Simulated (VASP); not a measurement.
# HgPt (P6_3/mmc) in VASP: single point with PBEsol

Aim: the single point of HgPt with PBEsol.

All numbers are computed with VASP 6.6.1; they aren't measurements. Logs are shortened: lines on timing, memory, paths and dates and some standing lists are left out, and cuts for length are marked.

### 1 The cell of the first run

It takes space group P6_3/mmc (No. 194, hexagonal). The conventional cell has a = 2.974 Å, b = 2.974 Å, c = 9.034 Å, α = 90.00°, β = 90.00°, γ = 120.00°. Within 3.7 Å of Hg (site symmetry -3m) lie 6 Pt at 2.84 Å and 6 Hg at 2.97 Å. Pt (site symmetry -6m2) has 6 Hg at 2.84 Å and 6 Pt at 2.97 Å within 3.7 Å.

### 2 Single point, PBEsol

The input, INCAR:

```
ALGO = Normal ; EDIFF = 1E-6
ENCUT = 500 ; GGA = PS
GGA_COMPAT = False ; ISIF = 2
ISMEAR = 0 ; LASPH = True
LCHARG = False ; LREAL = False
LWAVE = False ; NBANDS = 30
NELM = 120 ; PREC = Accurate
SIGMA = 0.05
```

The input, KPOINTS:

```
k-points
0
Gamma
  10 10 3
```

The input, POSCAR:

```
HgPt
1.0
    2.9744694154      0.0000000000      0.0000000000
   -1.4872347077      2.5759660765      0.0000000000
    0.0000000000      0.0000000000      9.0338189833
Hg Pt
2 2
Direct
    0.0000000000      0.0000000000      0.0000000000
    0.0000000000      0.0000000000      0.5000000000
    0.3333333333      0.6666666667      0.2500000000
    0.6666666667      0.3333333333      0.7500000000
```

Potentials or basis: VASP PAW PBE potentials, release 64 (Hg, Pt).

Launch:

```
$ cat potpaw_PBE.64/Hg/POTCAR potpaw_PBE.64/Pt/POTCAR > POTCAR
$ mpirun -np 1 vasp_std > vasp.out
```

OUTCAR:

```text
EDIFF = 1E-6
   ENCUT = 500
   GGA = PS
   ISIF = 2
   ISMEAR = 0
   LASPH = True
   LREAL = False
   NELM = 120
   PREC = Accurate

 ion  position               nearest neighbor table
   1  0.000  0.000  0.000-   3 2.84   4 2.84   3 2.84   4 2.84   4 2.84   3 2.84
   2  0.000  0.000  0.500-   3 2.84   4 2.84   3 2.84   4 2.84   4 2.84   3 2.84
   3  0.333  0.667  0.250-   1 2.84   2 2.84   1 2.84   2 2.84   1 2.84   2 2.84
   4  0.667  0.333  0.750-   1 2.84   2 2.84   1 2.84   2 2.84   1 2.84   2 2.84

  LATTYP: Found a hexagonal cell.
 ALAT       =     2.9744694154
 C/A-ratio  =     3.0371194730

  Lattice vectors:

 A1 = (   2.9744694154,   0.0000000000,   0.0000000000)
 A2 = (  -1.4872347077,   2.5759660765,   0.0000000000)
 A3 = (   0.0000000000,   0.0000000000,   9.0338189833)

Analysis of symmetry for initial positions (statically):
=====================================================================
 Subroutine PRICEL returns:
 Original cell was already a primitive cell.

 Routine SETGRP: Setting up the symmetry group for a
 hexagonal supercell.

 Subroutine GETGRP returns: Found 24 space group operations
 (whereof 12 operations were pure point group operations)
 out of a pool of 24 trial point group operations.

The static configuration has the point symmetry D_3d.
 The point group associated with its full space group is D_6h.

Analysis of symmetry for dynamics (positions and initial velocities):
=====================================================================
 Subroutine PRICEL returns:
 Original cell was already a primitive cell.

 Routine SETGRP: Setting up the symmetry group for a
 hexagonal supercell.

 Subroutine GETGRP returns: Found 24 space group operations
 (whereof 12 operations were pure point group operations)
 out of a pool of 24 trial point group operations.

The dynamic configuration has the point symmetry D_3d.
 The point group associated with its full space group is D_6h.

 Subroutine INISYM returns: Found 24 space group operations
 (whereof 12 operations are pure point group operations),
 and found     1 'primitive' translations

----------------------------------------------------------------------------------------

                                     Primitive cell

  volume of cell :      69.2183

  direct lattice vectors                    reciprocal lattice vectors
     2.974469415  0.000000000  0.000000000     0.336194413  0.194101935  0.000000000
    -1.487234708  2.575966076  0.000000000     0.000000000  0.388203870  0.000000000
     0.000000000  0.000000000  9.033818983     0.000000000  0.000000000  0.110695156

  length of vectors
     2.974469415  2.974469415  9.033818983     0.388203870  0.388203870  0.110695156

  position of ions in fractional coordinates (direct lattice)
     0.000000000  0.000000000  0.000000000
     0.000000000  0.000000000  0.500000000
     0.333333333  0.666666667  0.250000000
     0.666666667  0.333333333  0.750000000

  ion indices of the primitive-cell ions
   primitive index   ion index
                 1           1
                 2           2
                 3           3
                 4           4

----------------------------------------------------------------------------------------

 KPOINTS: k-points

Automatic generation of k-mesh.
 Grid dimensions read from file:
 generate k-points for:   10   10    3

 Generating k-lattice:

  Cartesian coordinates                     Fractional coordinates (reciprocal lattice)
     0.033619441  0.019410194  0.000000000     0.100000000  0.000000000  0.000000000
     0.000000000  0.038820387  0.000000000     0.000000000  0.100000000  0.000000000
     0.000000000  0.000000000  0.036898385     0.000000000  0.000000000  0.333333333

  Length of vectors
     0.038820387  0.038820387  0.036898385

  Shift w.r.t. Gamma in fractional coordinates (k-lattice)
     0.000000000  0.000000000  0.000000000

 Subroutine IBZKPT returns following result:
 ===========================================

 Found     28 irreducible k-points:

 Following reciprocal coordinates:
            Coordinates               Weight
  0.000000  0.000000  0.000000      1.000000
  0.100000 -0.000000  0.000000      6.000000
  0.200000 -0.000000  0.000000      6.000000
  0.300000  0.000000  0.000000      6.000000
  0.400000  0.000000  0.000000      6.000000
  0.500000  0.000000  0.000000      3.000000
[... 16 lines left out ...]
  0.300000  0.100000  0.333333     24.000000
  0.400000  0.100000  0.333333     24.000000
 [... further k-points ...]
   k-points           NKPTS =     28   k-points in BZ     NKDIM =     28   number of bands    NBANDS=     30
   number of dos      NEDOS =    301   number of ions     NIONS =      4
   total plane-waves  NPLWV =  40320
   dimension x,y,z NGX =    24 NGY =   24 NGZ =   70
   dimension x,y,z NGXF=    48 NGYF=   48 NGZF=  140
   ions per type =               2   2
   NGX,Y,Z   is equivalent  to a cutoff of  13.41, 13.41, 12.88 a.u.
   NGXF,Y,Z  is equivalent  to a cutoff of  26.83, 26.83, 25.76 a.u.
 SYSTEM =  unknown system
   PREC   = accura    normal or accurate (medium, high low for compatibility)
   ISTART =      0    job   : 0-new  1-cont  2-samecut
   ICHARG =      2    charge: 1-file 2-atom 10-const
   ISPIN  =      1    spin polarized calculation?
   LNONCOLLINEAR =      F non collinear calculations
   LSORBIT =      F    spin-orbit coupling
   LASPH  =      T    aspherical Exc in radial PAW
   ENCUT  =  500.0 eV  36.75 Ry    6.06 a.u.   5.42  5.42 16.47*2*pi/ulx,y,z
   NELM   =    120;   NELMIN=  2; NELMDL= -5     # of ELM steps
   EDIFF  = 0.1E-05   stopping-criterion for ELM
   LREAL  =      F    real-space projection
[... 7 lines left out ...]
   TEBEG  =    0.0;   TEEND  =   0.0 temperature during run
   PSTRESS=    0.0 pullay stress
   NELECT =      44.0000    total number of electrons
   NUPDOWN=      -1.0000    fix difference up-down
   EMIN   =  10.00;   EMAX   =-10.00  energy-range for DOS
   EFERMI =   0.00;   METHOD = LEGACY
   ISMEAR =     0;   SIGMA  =   0.05  broadening in eV -4-tet -1-fermi 0-gaus
   EFERMI_NEDOS =   21; number of points for ismear=-14 and -15
   IALGO  =     38    algorithm
   IMIX   =      4    mixing-type and parameters
     AMIX     =   0.40;   BMIX     =  1.00
     AMIX_MAG =   1.60;   BMIX_MAG =  1.00
  volume/ion in A,a.u.               =      17.30       116.78
  Fermi-wavevector in a.u.,A,eV,Ry     =   1.407620  2.660016 26.958497  1.981394
  Thomas-Fermi vector in A             =   2.529861
   LORBIT       =      0    0 simple, 1 ext, 2 COOP (PROOUT), +10 PAW based schemes
   GGA     = PS    functional components
   LHFCALC =     F    Hartree Fock is set to
   AEXX    =    0.0000 exact exchange contribution
   IVDW    =     0    specifies the selected vdW correction
   LEPSILON=     F    determine dielectric tensor
   LRPA    =     F    only Hartree local field effects (RPA)
 non-spin polarized calculation
 Gauss-broadening in eV      SIGMA  =   0.05
  energy-cutoff  :      500.00
  volume of cell :       69.22
 maximum number of plane-waves:      1797
 NGX is ok and might be reduce to    24
   NGX = 11   NGY = 11   NGZ = 33

 number of electron      43.9999995 magnetization

 Free energy of the ion-electron system (eV)
  ---------------------------------------------------
  ext. energy  EPLUGINS =         0.00000000
  ---------------------------------------------------
  free energy    TOTEN  =       -14.76945416 eV

  energy without entropy =      -14.76567386  energy(sigma->0) =      -14.76756401

 E-fermi :   7.0139     XC(G=0): -12.8043

 val. band max:        6.9830456847   @ k =   0.3000   0.2000   0.3333
 cond. band min:       7.0328212443   @ k =   0.4000   0.1000   0.3333
 fundamental gap:      0.0497755596
 Fermi energy:         7.0138528644

 k-point     1 :       0.0000    0.0000    0.0000
  band No.  band energies     occupation
      1      -3.6097      2.00000
      2      -2.5868      2.00000
      3      -1.6948      2.00000
      4      -0.7078      2.00000
      5      -0.7078      2.00000
      6      -0.6275      2.00000
[... 22 lines left out ...]
     29      20.9564      0.00000
     30      21.8376      0.00000

 k-point     2 :       0.1000   -0.0000    0.0000
  band No.  band energies     occupation
      1      -3.3197      2.00000
      2      -2.3216      2.00000
      3      -1.5627      2.00000
      4      -0.7747      2.00000
      5      -0.7230      2.00000
      6      -0.5649      2.00000
[... 22 lines left out ...]
     29      20.6009      0.00000
     30      21.1859      0.00000

 k-point     3 :       0.2000   -0.0000    0.0000
  band No.  band energies     occupation
      1      -2.5455      2.00000
      2      -1.7548      2.00000
      3      -1.3066      2.00000
      4      -0.9509      2.00000
      5      -0.7583      2.00000
      6      -0.7226      2.00000
[... 22 lines left out ...]
     29      19.5170      0.00000
     30      19.7165      0.00000

 k-point     4 :       0.3000    0.0000    0.0000
  band No.  band energies     occupation
      1      -1.9901      2.00000
      2      -1.7110      2.00000
      3      -1.2737      2.00000
      4      -0.9829      2.00000
      5      -0.8450      2.00000
      6      -0.3706      2.00000
[... 22 lines left out ...]
     29      17.5017      0.00000
     30      20.0112      0.00000

 k-point     5 :       0.4000    0.0000    0.0000
  band No.  band energies     occupation
      1      -2.0992      2.00000
      2      -1.8965      2.00000
      3      -1.4988      2.00000
      4      -1.1930      2.00000
      5      -0.5999      2.00000
      6      -0.3349      2.00000
[... 22 lines left out ...]
     29      16.0104      0.00000
     30      16.6803      0.00000
[... 526 lines left out ...]
     29      19.0700      0.00000
     30      19.4612      0.00000

 k-point    22 :       0.2000    0.1000    0.3333
  band No.  band energies     occupation
      1      -1.8299      2.00000
      2      -1.6012      2.00000
      3      -1.1044      2.00000
      4      -1.0794      2.00000
      5      -0.7762      2.00000
      6      -0.7489      2.00000
[... 22 lines left out ...]
     29      17.3379      0.00000
     30      17.9075      0.00000

 k-point    23 :       0.3000    0.1000    0.3333
  band No.  band energies     occupation
      1      -1.7926      2.00000
      2      -1.6743      2.00000
      3      -1.2641      2.00000
      4      -1.1282      2.00000
      5      -0.6479      2.00000
      6      -0.5207      2.00000
[... 22 lines left out ...]
     29      15.8793      0.00000
     30      16.6269      0.00000

 k-point    24 :       0.4000    0.1000    0.3333
  band No.  band energies     occupation
      1      -1.9248      2.00000
      2      -1.8056      2.00000
      3      -1.4197      2.00000
      4      -1.3120      2.00000
      5      -0.5326      2.00000
      6      -0.4815      2.00000
[... 22 lines left out ...]
     29      15.1370      0.00000
     30      16.0230      0.00000

 [... further k-points ...]

------------------------ aborting loop because EDIFF is reached ----------------------------------------

  FORCE on cell =-STRESS in cart. coord.  units (eV):
  Direction    XX          YY          ZZ          XY          YZ          ZX
  --------------------------------------------------------------------------------------
  -------------------------------------------------------------------------------------
  Total        0.5201595      0.5201595      0.5000655      0.0000000      0.0000000      0.0000000
  in kB       12.0399881     12.0399881     11.5748778      0.0000000      0.0000000      0.0000000
  external PRESSURE =      11.8849513 kB  Pullay stress =       0.0000000 kB

 VOLUME and BASIS-vectors are now :
 -----------------------------------------------------------------------------
  energy-cutoff  :      500.00
  volume of cell :       69.22
      direct lattice vectors                 reciprocal lattice vectors
     2.974469415  0.000000000  0.000000000     0.336194413  0.194101935  0.000000000
    -1.487234708  2.575966076  0.000000000     0.000000000  0.388203870  0.000000000
     0.000000000  0.000000000  9.033818983     0.000000000  0.000000000  0.110695156

 POSITION                                       TOTAL-FORCE (eV/Angst)
 -----------------------------------------------------------------------------------
      0.00000      0.00000      0.00000         0.000000      0.000000     -0.000000
      0.00000      0.00000      4.51691         0.000000      0.000000     -0.000000
     -0.00000      1.71731      2.25845        -0.000000     -0.000000      0.000000
      1.48723      0.85866      6.77536         0.000000      0.000000      0.000000
 -----------------------------------------------------------------------------------
    total drift:                               -0.000000      0.000000      0.000000

  FREE ENERGIE OF THE ION-ELECTRON SYSTEM (eV)
  ---------------------------------------------------
  free  energy   TOTEN  =       -14.7694541609 eV

  energy  without entropy=      -14.7656738609  energy(sigma->0) =      -14.76756401
```

Run time: 63 s. Hardware: 1 thread of Intel Xeon 8481C, shared host; peak memory 0.21 GiB.

Results:

| Quantity | Value |
| --- | --- |
| Free energy | -14.7695 eV |
| Pressure | 1.2 GPa |
| Band gap on the k mesh | zero (bands 22 and 23 overlap by 3.03 eV) |

Levels at points of the mesh, in eV from the Fermi level:
```csv
k point,band 19,band 20,band 21,band 22,band 23,band 24,band 25,band 26,band 27,band 28
"(0.00, 0.00, 0.00)",-2.51,-1.52,-1.52,-1.08,-1.08,-0.99,3.46,11.80,12.21,13.73
"(0.50, 0.00, 0.00)",-0.92,-0.67,-0.41,-0.17,-0.15,1.83,1.94,3.98,6.55,6.83
```

Caveat: the PAW data sets were made with another functional, which shifts forces and pressure a little; spin-orbit coupling is left out, which moves the levels of the heavy elements.

The gap in the log of VASP goes by the Fermi energy; the results here count the filled bands.